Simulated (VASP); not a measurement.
# BeGe6F3 (Im-3m) in VASP: a series of runs

Runs on BeGe6F3. Level: PBE. Tasks: single point.

All numbers are computed with VASP 6.6.1; they aren't measurements. Logs are shortened: lines on timing, memory, paths and dates and some standing lists are left out, and cuts for length are marked.

### 1 The cell of the first run

Symmetry: Im-3m, No. 229, cubic system. Conventional cell: a = 8.603 Å, b = 8.603 Å, c = 8.603 Å, α = 90.00°, β = 90.00°, γ = 90.00°. Be (site symmetry m-3m) has 6 Ge at 2.17 Å as nearest neighbours. Around Ge (site symmetry 4mm) lie 1 F at 2.13 Å and 1 Be at 2.17 Å. F (site symmetry 4/mmm) has 2 Ge at 2.13 Å as nearest neighbours.

The cell was built by a generator and needn't be a form met in nature.

### 2 Single point, PBE (random cell by space group and Wyckoff sites (Im-3m, No. 229))

File INCAR:

```
PREC = Accurate ; ENCUT = 520
EDIFF = 1E-6 ; ISMEAR = 0
SIGMA = 0.1 ; LREAL = False
LASPH = True ; NELM = 100
ALGO = Fast ; ISIF = 2
LWAVE = False ; LCHARG = False
GGA = PE ; NBANDS = 64
```

File KPOINTS:

```
regular mesh
0
Gamma
  6 6 6
```

File POSCAR:

```
BeGe6F3
1.0
   -4.3016492563      4.3016492563      4.3016492563
    4.3016492563     -4.3016492563      4.3016492563
    4.3016492563      4.3016492563     -4.3016492563
Be Ge F
1 6 3
Direct
    0.0000000000      0.0000000000      0.0000000000
    0.0000000000      0.7473240925      0.7473240925
    0.0000000000      0.2526759075      0.2526759075
    0.7473240925      0.0000000000      0.7473240925
    0.2526759075      0.0000000000      0.2526759075
    0.7473240925      0.7473240925      0.0000000000
    0.2526759075      0.2526759075      0.0000000000
    0.0000000000      0.5000000000      0.5000000000
    0.5000000000      0.0000000000      0.5000000000
    0.5000000000      0.5000000000      0.0000000000
```

Potentials or basis: VASP PAW PBE potentials, release 64 (Be, Ge_d, F).

Run with:

```bash
$ cat potpaw_PBE.64/Be/POTCAR potpaw_PBE.64/Ge_d/POTCAR potpaw_PBE.64/F/POTCAR > POTCAR
$ mpirun -np 1 vasp_std > vasp.out
```

OUTCAR:

```text
PREC = Accurate
   ENCUT = 520
   EDIFF = 1E-6
   ISMEAR = 0
   LREAL = False
   LASPH = True
   NELM = 100
   ISIF = 2
   GGA = PE

 ion  position               nearest neighbor table
   1  0.000  0.000  0.000-   2 2.17   3 2.17   4 2.17   5 2.17   6 2.17   7 2.17
   2  0.000  0.747  0.747-   8 2.13   1 2.17
   3  0.000  0.253  0.253-   8 2.13   1 2.17
   4  0.747  0.000  0.747-   9 2.13   1 2.17
   5  0.253  0.000  0.253-   9 2.13   1 2.17
   6  0.747  0.747  0.000-  10 2.13   1 2.17
   7  0.253  0.253  0.000-  10 2.13   1 2.17
   8  0.000  0.500  0.500-   2 2.13   3 2.13
   9  0.500  0.000  0.500-   4 2.13   5 2.13
  10  0.500  0.500  0.000-   6 2.13   7 2.13

  LATTYP: Found a body centered cubic cell.
 ALAT       =     8.6032985126

  Lattice vectors:

 A1 = (  -4.3016492563,   4.3016492563,   4.3016492563)
 A2 = (   4.3016492563,  -4.3016492563,   4.3016492563)
 A3 = (   4.3016492563,   4.3016492563,  -4.3016492563)

Analysis of symmetry for initial positions (statically):
=====================================================================
 Subroutine PRICEL returns:
 Original cell was already a primitive cell.

 Routine SETGRP: Setting up the symmetry group for a
 body centered cubic supercell.

 Subroutine GETGRP returns: Found 48 space group operations
 (whereof 48 operations were pure point group operations)
 out of a pool of 48 trial point group operations.

The static configuration has the point symmetry O_h .

Analysis of symmetry for dynamics (positions and initial velocities):
=====================================================================
 Subroutine PRICEL returns:
 Original cell was already a primitive cell.

 Routine SETGRP: Setting up the symmetry group for a
 body centered cubic supercell.

 Subroutine GETGRP returns: Found 48 space group operations
 (whereof 48 operations were pure point group operations)
 out of a pool of 48 trial point group operations.

The dynamic configuration has the point symmetry O_h .

 Subroutine INISYM returns: Found 48 space group operations
 (whereof 48 operations are pure point group operations),
 and found     1 'primitive' translations

----------------------------------------------------------------------------------------

                                     Primitive cell

  volume of cell :     318.3941

  direct lattice vectors                    reciprocal lattice vectors
    -4.301649256  4.301649256  4.301649256     0.000000000  0.116234488  0.116234488
     4.301649256 -4.301649256  4.301649256     0.116234488  0.000000000  0.116234488
     4.301649256  4.301649256 -4.301649256     0.116234488  0.116234488  0.000000000

  length of vectors
     7.450675068  7.450675068  7.450675068     0.164380390  0.164380390  0.164380390

  position of ions in fractional coordinates (direct lattice)
     0.000000000  0.000000000  0.000000000
     0.000000000  0.747324093  0.747324093
     0.000000000  0.252675907  0.252675907
     0.747324093  0.000000000  0.747324093
     0.252675907  0.000000000  0.252675907
     0.747324093  0.747324093  0.000000000
     0.252675907  0.252675907  0.000000000
     0.000000000  0.500000000  0.500000000
     0.500000000  0.000000000  0.500000000
     0.500000000  0.500000000  0.000000000

  ion indices of the primitive-cell ions
   primitive index   ion index
                 1           1
                 2           2
                 3           3
                 4           4
                 5           5
                 6           6
                 7           7
                 8           8
                 9           9
                10          10

----------------------------------------------------------------------------------------

 KPOINTS: regular mesh

Automatic generation of k-mesh.
 Grid dimensions read from file:
 generate k-points for:    6    6    6

 Generating k-lattice:

  Cartesian coordinates                     Fractional coordinates (reciprocal lattice)
     0.000000000  0.019372415  0.019372415     0.166666667  0.000000000  0.000000000
     0.019372415  0.000000000  0.019372415     0.000000000  0.166666667  0.000000000
     0.019372415  0.019372415  0.000000000     0.000000000  0.000000000  0.166666667

  Length of vectors
     0.027396732  0.027396732  0.027396732

  Shift w.r.t. Gamma in fractional coordinates (k-lattice)
     0.000000000  0.000000000  0.000000000

 Subroutine IBZKPT returns following result:
 ===========================================

 Found     16 irreducible k-points:

 Following reciprocal coordinates:
            Coordinates               Weight
  0.000000  0.000000  0.000000      1.000000
  0.166667  0.000000  0.000000     12.000000
  0.333333  0.000000  0.000000     12.000000
  0.500000  0.000000  0.000000      6.000000
  0.166667  0.166667  0.000000     24.000000
  0.333333  0.166667  0.000000     48.000000
[... 8 lines left out ...]
  0.500000  0.500000  0.333333     12.000000
  0.500000  0.500000  0.500000      1.000000
   k-points           NKPTS =     16   k-points in BZ     NKDIM =     16   number of bands    NBANDS=     64
   number of dos      NEDOS =    301   number of ions     NIONS =     10
   total plane-waves  NPLWV = 175616
   dimension x,y,z NGX =    56 NGY =   56 NGZ =   56
   dimension x,y,z NGXF=   112 NGYF=  112 NGZF=  112
   ions per type =               1   6   3
   NGX,Y,Z   is equivalent  to a cutoff of  12.50, 12.50, 12.50 a.u.
   NGXF,Y,Z  is equivalent  to a cutoff of  24.99, 24.99, 24.99 a.u.
 SYSTEM =  unknown system
   PREC   = accura    normal or accurate (medium, high low for compatibility)
   ISTART =      0    job   : 0-new  1-cont  2-samecut
   ICHARG =      2    charge: 1-file 2-atom 10-const
   ISPIN  =      1    spin polarized calculation?
   LNONCOLLINEAR =      F non collinear calculations
   LSORBIT =      F    spin-orbit coupling
   LASPH  =      T    aspherical Exc in radial PAW
   ENCUT  =  520.0 eV  38.22 Ry    6.18 a.u.  13.85 13.85 13.85*2*pi/ulx,y,z
   NELM   =    100;   NELMIN=  2; NELMDL= -5     # of ELM steps
   EDIFF  = 0.1E-05   stopping-criterion for ELM
   LREAL  =      F    real-space projection
   EDIFFG = 0.1E-04   stopping-criterion for IOM
   NSW    =      0    number of steps for IOM
   IBRION =     -1    ionic relax: 0-MD 1-quasi-New 2-CG
   NFREE  =      0    steps in history (QN), initial steepest desc. (CG)
   ISIF   =      2    stress and relaxation
   ISYM   =      2    0-nonsym 1-usesym 2-fastsym
   POTIM  = 0.5000    time-step for ionic-motion
   TEBEG  =    0.0;   TEEND  =   0.0 temperature during run
   PSTRESS=    0.0 pullay stress
   NELECT =     107.0000    total number of electrons
   NUPDOWN=      -1.0000    fix difference up-down
   EMIN   =  10.00;   EMAX   =-10.00  energy-range for DOS
   EFERMI =   0.00;   METHOD = LEGACY
   ISMEAR =     0;   SIGMA  =   0.10  broadening in eV -4-tet -1-fermi 0-gaus
   EFERMI_NEDOS =   21; number of points for ismear=-14 and -15
   IALGO  =     68    algorithm
   IMIX   =      4    mixing-type and parameters
     AMIX     =   0.40;   BMIX     =  1.00
     AMIX_MAG =   1.60;   BMIX_MAG =  1.00
  volume/ion in A,a.u.               =      31.84       214.86
  Fermi-wavevector in a.u.,A,eV,Ry     =   1.138189  2.150866 17.626000  1.295474
  Thomas-Fermi vector in A             =   2.274894
   LORBIT       =      0    0 simple, 1 ext, 2 COOP (PROOUT), +10 PAW based schemes
   GGA     = PE    functional components
   LHFCALC =     F    Hartree Fock is set to
   AEXX    =    0.0000 exact exchange contribution
   IVDW    =     0    specifies the selected vdW correction
   LEPSILON=     F    determine dielectric tensor
   LRPA    =     F    only Hartree local field effects (RPA)
 non-spin polarized calculation
 RMM-DIIS sequential band-by-band and
 Gauss-broadening in eV      SIGMA  =   0.10
  energy-cutoff  :      520.00
  volume of cell :      318.39
 maximum number of plane-waves:      8598
   NGX = 27   NGY = 27   NGZ = 27

 number of electron     107.0000051 magnetization

 Free energy of the ion-electron system (eV)
  ---------------------------------------------------
  ext. energy  EPLUGINS =         0.00000000
  ---------------------------------------------------
  free energy    TOTEN  =       -36.55767458 eV

  energy without entropy =      -36.54981235  energy(sigma->0) =      -36.55374347

 E-fermi :   0.4742     XC(G=0):  -6.9630

 val. band max:        0.4500577877   @ k =   0.3333   0.3333   0.0000
 cond. band min:       0.5819880706   @ k =   0.1667   0.1667   0.0000
 fundamental gap:      0.1319302829
 Fermi energy:         0.4741581867

 k-point     1 :       0.0000    0.0000    0.0000
  band No.  band energies     occupation
      1     -24.6187      2.00000
      2     -24.5774      2.00000
      3     -24.5774      2.00000
      4     -24.4996      2.00000
      5     -24.4991      2.00000
      6     -24.4991      2.00000
[... 56 lines left out ...]
     63       4.1514      0.00000
     64       4.1737      0.00000

 k-point     2 :       0.1667    0.0000    0.0000
  band No.  band energies     occupation
      1     -24.6152      2.00000
      2     -24.5822      2.00000
      3     -24.5793      2.00000
      4     -24.4996      2.00000
      5     -24.4991      2.00000
      6     -24.4991      2.00000
[... 56 lines left out ...]
     63       4.2741      0.00000
     64       4.3622      0.00000

 k-point     3 :       0.3333    0.0000    0.0000
  band No.  band energies     occupation
      1     -24.6060      2.00000
      2     -24.5905      2.00000
      3     -24.5852      2.00000
      4     -24.4997      2.00000
      5     -24.4991      2.00000
      6     -24.4991      2.00000
[... 860 lines left out ...]
     63       4.0010      0.00000
     64       4.1434      0.00000

 k-point    16 :       0.5000    0.5000    0.5000
  band No.  band energies     occupation
      1     -24.6184      2.00000
      2     -24.5775      2.00000
      3     -24.5775      2.00000
      4     -24.4998      2.00000
      5     -24.4991      2.00000
      6     -24.4991      2.00000
[... 56 lines left out ...]
     63       3.7665      0.00000
     64       3.7792      0.00000

------------------------ aborting loop because EDIFF is reached ----------------------------------------

  FORCE on cell =-STRESS in cart. coord.  units (eV):
  Direction    XX          YY          ZZ          XY          YZ          ZX
  --------------------------------------------------------------------------------------
  -------------------------------------------------------------------------------------
  Total       -0.0341519     -0.0341519     -0.0341519      0.0000000      0.0000000     -0.0000000
  in kB       -0.1718541     -0.1718541     -0.1718541      0.0000000      0.0000000     -0.0000000
  external PRESSURE =      -0.1718541 kB  Pullay stress =       0.0000000 kB

 VOLUME and BASIS-vectors are now :
 -----------------------------------------------------------------------------
  energy-cutoff  :      520.00
  volume of cell :      318.39
      direct lattice vectors                 reciprocal lattice vectors
    -4.301649256  4.301649256  4.301649256     0.000000000  0.116234488  0.116234488
     4.301649256 -4.301649256  4.301649256     0.116234488  0.000000000  0.116234488
     4.301649256  4.301649256 -4.301649256     0.116234488  0.116234488  0.000000000

 POSITION                                       TOTAL-FORCE (eV/Angst)
 -----------------------------------------------------------------------------------
      0.00000      0.00000      0.00000        -0.000000     -0.000000      0.000000
      6.42945      0.00000      0.00000         0.019424     -0.000000      0.000000
      2.17385      0.00000      0.00000        -0.019424     -0.000000      0.000000
      0.00000      6.42945      0.00000        -0.000000      0.019424      0.000000
      0.00000      2.17385      0.00000        -0.000000     -0.019424      0.000000
      0.00000      0.00000      6.42945        -0.000000     -0.000000      0.019424
      0.00000      0.00000      2.17385        -0.000000     -0.000000     -0.019424
      4.30165      0.00000      0.00000        -0.000000     -0.000000      0.000000
      0.00000      4.30165      0.00000        -0.000000     -0.000000      0.000000
      0.00000      0.00000      4.30165        -0.000000     -0.000000      0.000000
 -----------------------------------------------------------------------------------
    total drift:                                0.000000      0.000000     -0.000000

  FREE ENERGIE OF THE ION-ELECTRON SYSTEM (eV)
  ---------------------------------------------------
  free  energy   TOTEN  =       -36.5576745820 eV

  energy  without entropy=      -36.5498123486  energy(sigma->0) =      -36.55374347
```

Wall time 6.5 min (1 thread of Intel Xeon Platinum 8488C (Sapphire Rapids), shared host); peak memory 0.55 GiB.

What came out:

* Free energy: -36.5577 eV
* Pressure: 0.0 GPa
* Largest force: 0.019 eV/Å
* Band gap on the k mesh: none (metal or under the smearing width)

Forces on the atoms (eV/Å):
```
Be   0.000  0.000  0.000
Ge   0.019  0.000  0.000
Ge  -0.019  0.000  0.000
Ge   0.000  0.019  0.000
Ge   0.000 -0.019  0.000
Ge   0.000  0.000  0.019
Ge   0.000  0.000 -0.019
F    0.000  0.000  0.000
F    0.000  0.000  0.000
F    0.000  0.000  0.000
```

Caveat: an odd number of electrons without spin polarisation forces a metal; a magnetic or distorted state may lie lower.

### 3 Single point, PBE (random cell by space group and Wyckoff sites (Im-3m, No. 229))

File INCAR:

```
SYSTEM = BeGe6F3
  ALGO = Fast
  EDIFF = 1E-6
  ENCUT = 520
  GGA = PE
  ISIF = 2
  ISMEAR = 0
  LASPH = .TRUE.
  LCHARG = .FALSE.
  LREAL = .FALSE.
  LWAVE = .FALSE.
  NBANDS = 64
  NELM = 100
  PREC = Accurate
  SIGMA = 0.1
```

File KPOINTS:

```
k-points
0
G
  4 4 4
  0 0 0
```

File POSCAR:

```
BeGe6F3
1.0
   -3.5753292800      3.5753292800      3.5753292800
    3.5753292800     -3.5753292800      3.5753292800
    3.5753292800      3.5753292800     -3.5753292800
Be Ge F
1 6 3
Direct
    0.0000000000      0.0000000000      0.0000000000
    0.0000000000      0.7480425500      0.7480425500
    0.0000000000      0.2519574500      0.2519574500
    0.7480425500      0.0000000000      0.7480425500
    0.2519574500      0.0000000000      0.2519574500
    0.7480425500      0.7480425500      0.0000000000
    0.2519574500      0.2519574500      0.0000000000
    0.0000000000      0.5000000000      0.5000000000
    0.5000000000      0.0000000000      0.5000000000
    0.5000000000      0.5000000000      0.0000000000
```

Potentials or basis: VASP PAW PBE potentials, release 64 (Be, Ge_d, F).

Run with:

```bash
$ cat potpaw_PBE.64/Be/POTCAR potpaw_PBE.64/Ge_d/POTCAR potpaw_PBE.64/F/POTCAR > POTCAR
$ mpirun -np 1 vasp_std > vasp.out
```

Wall time 2.4 min (1 thread of Intel Xeon Platinum 8488C (Sapphire Rapids), shared host); peak memory 0.35 GiB.

It converged, with:

```yaml
Free_energy: -24.2307 eV
Pressure: 43.2 GPa
Largest_force: 3.174 eV/Å
Band_gap_on_the_k_mesh: none (metal or under the smearing width)
```

Forces in eV/Å, atoms in the order of the input:
```
Be   0.000  0.000  0.000
Ge  -3.174  0.000  0.000
Ge   3.174  0.000  0.000
Ge   0.000 -3.174  0.000
Ge   0.000  3.174  0.000
Ge   0.000  0.000 -3.174
Ge   0.000  0.000  3.174
F    0.000  0.000  0.000
F    0.000  0.000  0.000
F    0.000  0.000  0.000
```

Levels at points of the mesh, in eV from the Fermi level:
```csv
k point,band 51,band 52,band 53,band 54,band 55,band 56
"(0.00, 0.00, 0.00)",-4.52,-3.83,0.05,0.05,0.05,1.48
"(0.50, 0.00, 0.00)",-3.48,-1.77,-1.05,-0.96,0.05,0.28
"(0.50, 0.50, 0.50)",-3.86,-1.77,-0.13,-0.13,-0.13,1.78
```

Caveat: the pressure on the cell as given is tens of GPa; an odd number of electrons without spin polarisation forces a metal; a magnetic or distorted state may lie lower.
